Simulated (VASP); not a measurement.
VASP runs on MnAs (NiAs type) share one base input (PBE GGA, plane waves, VASP's PBE PAW potentials (set 64)) and change the settings named in each case.

INCAR:
```
SYSTEM = MnAs
PREC = Accurate
ENCUT = 400
EDIFF = 1E-6
NELM = 100
ALGO = Normal
LREAL = .FALSE.
LASPH = .TRUE.
ISMEAR = 1
SIGMA = 0.1
GGA = PE
LMAXMIX = 4
ISPIN = 2
MAGMOM = 3.6 3.6 0.0 0.0
LORBIT = 10
LWAVE = .FALSE.
LCHARG = .FALSE.
ISIF = 2
```

**KPOINTS**
```
Regular mesh
0
Gamma
  8 8 5
```

### POSCAR
```
MnAs
1
    1.8972000000    -3.2860460000     0.0000000000
    1.8972000000     3.2860460000     0.0000000000
    0.0000000000     0.0000000000     5.8140000000
Mn As
2 2
Direct
  0.0000000000   0.0000000000   0.5000000000
  0.0000000000   0.0000000000   0.0000000000
  0.3333330000   0.6666670000   0.2500000000
  0.6666670000   0.3333330000   0.7500000000
```

POTCAR, in this order: Mn_pv As (PBE.64 set). Program: vasp_std.

| change | pressure (GPa) | −TS (eV) | electronic steps |
|---|---|---|---|
| base run | -6.67 | 0.0000 | 15 |
| EDIFF = 1E-2 | 2.69 | 0.0002 | 10 |
| EDIFF = 1E-3 | -6.59 | 0.0000 | 12 |
| EDIFF = 1E-4 | -6.94 | 0.0000 | 13 |
| EDIFF = 1E-5 | -6.67 | 0.0000 | 15 |
| EDIFF = 1E-8 | -6.70 | 0.0000 | 20 |
 The moments were started parallel, and other spin orders were not tried in this run.

Left out are runs that ran out of time, are held back, or changed the cell or the kind of run, fixed moments of cells without a moment, rows past the twelfth, gaps on odd meshes, pressures of charged cells and columns that move by less than the noise.

The compound is MnAs in the NiAs type structure. The cell was not relaxed at this level.
